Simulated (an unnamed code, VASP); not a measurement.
# Cross-check of PtS2 between VASP and the unnamed code, part 3 of 3

One calculation is typed for both programs; each brings its own data sets. How far apart do they land? The cell is taken from a series of runs on this material, whose earlier steps may have relaxed, scaled, displaced or heated it; both programs get it as it stands.

VASP 6.6.1 and the unnamed code.

So far: Starting point; the unnamed code: zone-centre phonons, PBEsol, pair 1; VASP: zone-centre phonons, PBEsol, pair 1; Side by side.

## (5) VASP: zone-centre phonons, PBEsol, pair 2

Level of this step: PBEsol; plane waves and PAW (Pt, S) (VASP).

Second derivatives magnify differences that forces hide, and they need a tight electronic threshold.

INCAR reads:

```
SYSTEM = PtS2
PREC = Accurate
ENCUT = 500
EDIFF = 1E-08
NELM = 120
ISMEAR = 0
SIGMA = 0.01
LREAL = .FALSE.
ALGO = Normal
GGA = PS
NBANDS = 17
LASPH = .TRUE.
LORBIT = 11
LWAVE = .FALSE.
LCHARG = .FALSE.
ISIF = 2
IBRION = 8
GGA_COMPAT = .FALSE.
EFERMI = MIDGAP
NELMDL = -8
KPAR = 2
```

POSCAR reads:

```
PtS2
1.0
    3.7126411194      0.0000000000      0.0000000000
   -1.8563205597      3.2152415245      0.0000000000
    0.0000000000      0.0000000000     29.5040000000
Pt S
1 2
Direct
    0.0000000000      0.0000000000      0.3389370933
    0.3333333333      0.6666666667      0.3767537845
    0.6666666667      0.3333333333      0.3011204021
```

KPOINTS reads:

```
Automatic mesh
0
Gamma
9 9 1
0 0 0
```

PAW data sets: Pt and S (PBE family, release 64).

Command:

```sh
mpirun -np 2 vasp_std
```

Numbers of over 12 decimals in the logs are rounded to 6 here.

The program printed:

```text
[banner, memory and clock lines left out]
running    2 mpi-ranks, on    1 nodes
[...]
[... a notice as in an earlier step ...]

 LDA part: xc-table for (Slater+PW92), standard interpolation
 POSCAR, INCAR and KPOINTS ok, starting setup
[...]
entering main loop
       N       E                     dE             d eps       ncg     rms          rms(c)
DAV:   1     0.176792287311E+03    0.17679E+03   -0.66467E+03   408   0.873E+02
DAV:   2     0.462888090086E+01   -0.17216E+03   -0.16260E+03   681   0.161E+02
DAV:   3    -0.177365300888E+02   -0.22365E+02   -0.22238E+02   514   0.745E+01
DAV:   4    -0.181506290370E+02   -0.41410E+00   -0.41334E+00   580   0.124E+01
[...]
DAV:  27    -0.167518829934E+02   -0.27058E-07   -0.38016E-10   465   0.113E-04    0.789E-05
DAV:  28    -0.167518830099E+02   -0.16493E-07    0.19849E-10   453   0.390E-05    0.233E-05
DAV:  29    -0.167518830174E+02   -0.74258E-08    0.23717E-10   453   0.224E-05
   1 F= -.16751883E+02 E0= -.16751883E+02  d E =0.000000E+00
[...]
RMM:   8    -0.982181723429E-01   -0.56585E-06    0.14108E-07  2592   0.285E-04    0.761E-05
RMM:   9    -0.982180550631E-01    0.11728E-06    0.25675E-08  2529   0.975E-05    0.367E-05
RMM:  10    -0.982180579444E-01   -0.28813E-08    0.29193E-08  2502   0.714E-05    0.876E-06
 first order change of Fermi-energy   0.18728E-03
 force on displaced ion       2 direction 1 :  -8.184   0.000   0.002
 Linear response progress:
  Degree of freedom:   4/  4
       N       E                     dE             d eps       ncg     rms          rms(c)
RMM:   1    -0.139945552987E+00   -0.13995E+00   -0.34204E-03   952   0.194E+00
RMM:   2    -0.137193204647E+00    0.27523E-02   -0.26855E-03   671   0.323E-01    0.222E-01
RMM:   3    -0.136951475018E+00    0.24173E-03   -0.28974E-04   695   0.853E-02    0.136E-01
RMM:   4    -0.136857172335E+00    0.94303E-04   -0.10425E-04   717   0.622E-02    0.258E-02
[...]
RMM:  17    -0.136929101668E+00   -0.13085E-07   -0.22769E-07   755   0.265E-05    0.291E-06
RMM:  18    -0.136929126117E+00   -0.24448E-07   -0.51784E-08   779   0.355E-05    0.257E-06
RMM:  19    -0.136929128726E+00   -0.26090E-08   -0.93550E-09   735   0.190E-05    0.136E-06
 first order change of Fermi-energy  -0.80296E+00
 force on displaced ion       2 direction 3 :   0.000   0.000 -10.079
 Linear response finished
```

Hardware: 2 MPI ranks of Intel Xeon 6975P-C (Granite Rapids), shared host.

Parts of OUTCAR (step 5):

```text
  Total       -3.7844371     -3.7844371     -0.0580522      0.0000000      0.0000000      0.0000000
  in kB      -17.2160852    -17.2160852     -0.2640898      0.0000000      0.0000000      0.0000000
  external PRESSURE =     -11.5654201 kB  Pullay stress =       0.0000000 kB

 POSITION                                       TOTAL-FORCE (eV/Angst)
 -----------------------------------------------------------------------------------
      0.00000      0.00000     10.00000        -0.000000      0.000000      0.000000
     -0.00000      2.14349     11.11574        -0.000000      0.000000     -0.013030
      1.85632      1.07175      8.88426         0.000000      0.000000      0.013030
 -----------------------------------------------------------------------------------
    total drift:                               -0.000000     -0.000000     -0.000009

[... 1 part as in an earlier step ...]

[... 1 further part left out ...]
```

## (6) the unnamed code: zone-centre phonons, PBEsol, pair 2

The same cell, functional and mesh now go to the unnamed code, which takes its cutoff from its data sets.

The cell is taken from a series of runs on this material, whose earlier steps may have relaxed, scaled, displaced or heated it; both programs get it as it stands.

input.yaml reads:

```yaml
crystal:
  lattice:
    - [3.7126411194, 0.0, 0.0]
    - [-1.8563205597, 3.2152415245, 0.0]
    - [0.0, 0.0, 29.504]
  atoms:
    - { symbol: Pt, position: [0.0, 0.0, 0.3389370933] }
    - { symbol: S, position: [0.3333333333, 0.6666666667, 0.3767537845] }
    - { symbol: S, position: [0.6666666667, 0.3333333333, 0.3011204021] }
  periodic: [true, true, false]
kpoints:
  mp_grid: { grid: [9, 9, 1] }
hamiltonian:
  xc: pbesol
  pseudopotentials: { kind: paw, paw: { folder: soft_1 }, xc_functional: pbe }
scf:
  occupations: { method: fixed }
output:
  eigenvalues: true
phonons:
  method: dfpt
```

Command:

```sh
dft run input.yaml --threads 4 --pin off --max-ram 16384MiB --backend cpu --events-out ev --progress --plain --runs-dir out
```

The program printed:

```text
[...]
Crystal: 3 atoms, lattice volume = 352.190 Å³
Basis set: ecut = 420 eV, 6879 PW (Γ), exchange–correlation on 50×50×400 points (8 copies of the dense FFT grid, shifted against one another)
Bands: 19, of which v1, the nominal top of the filled ones, is band 15 counted from 1 (14 counted from 0)
Symmetry: 12 space group operations
[...]
k-point 2: bands = [... 11 lower, -8.3393, -7.0446, -6.6737, -6.2864, -4.7813, -3.6991, -0.3967, 0.1013]
  k-point 24: bands = [... 11 lower, -8.7041, -7.8483, -7.5480, -6.4526, -4.3829, -4.2425, 0.0797, 0.9154]
[...]
ASR residual: 2.528e-4 → 0.000e0 eV/Å²; symmetrization residual: 2.444e-5 eV/Å²
[...]
ASR residual per site (eV/Å²): 2.44e-4 2.52e-4 2.53e-4
  Γ frequencies (cm⁻¹): 0.00 0.00 0.00 276.32 276.32 286.13 286.13 307.52 317.42
[...]
[key lines of the parts left out:]
SCF converged after 11 iterations
Free energy (F): -14156.200751 eV
Fermi energy:    -6.270811 eV
```

It took 37 s on 4 threads of Arm Neoverse V2, shared host; peak memory 1 GiB.

## (7) Side by side

What differs besides the data sets and the points named for the pairs above, as far as they apply: the data sets hold 30 valence electrons in the unnamed code (on its PAW soft_1 files) and 22 in VASP. Total energies have different zeros and are not compared.

Both answers:

| quantity | unnamed code | VASP | difference |
| --- | --- | --- | --- |
| optical mode 1 to 2 (cm⁻¹) | 276.3 | 276.2 | +0.04 % |
| optical mode 3 to 4 (cm⁻¹) | 286.1 | 285.3 | +0.29 % |
| optical mode 5 (cm⁻¹) | 307.5 | 307.9 | -0.13 % |
| optical mode 6 (cm⁻¹) | 317.4 | 318.1 | -0.21 % |

Modes are paired by rising frequency, not by their patterns, so a pair may set unlike modes beside each other; they are those without the splitting of longitudinal modes. Where the cell holds vacuum, a pressure given here is an average over it and none of the material.

## (8) Outcome

```yaml
r_m_s_difference_of_the_optical_zone_centre_modes_each_program_s_sorted_by_frequency_zone_centre_phonons_pbesol_pair_1: 0.36 cm⁻¹
r_m_s_difference_of_the_optical_zone_centre_modes_each_program_s_sorted_by_frequency_zone_centre_phonons_pbesol_pair_2: 0.58 cm⁻¹
```

In words: The r.m.s. difference of the optical zone-centre modes, each program's sorted by frequency is 0.36 cm⁻¹ (zone-centre phonons, PBEsol, pair 1). The data sets hold unlike numbers of valence electrons (30 in the unnamed code and 22 in VASP), so part of the differences may come from the potentials. Such differences can come from data sets, numerical settings and the points named under the comparisons, not from the functional's error against experiment.

[Lines on the potential files, build, host, timing and source positions are cut from VASP's logs without a mark.]

[Logs are printed without paths, hosts, clocks, repeated set-up lines and the standing remarks that a program may print on its own settings, such as how far it seeks lower states.]

[Hosts, paths, dates, database ids (printed as entryN), source tags and the programs' standing remarks are cut or masked in the printed files.]

[VASP runs that did not converge can be left out without a line of their own.]
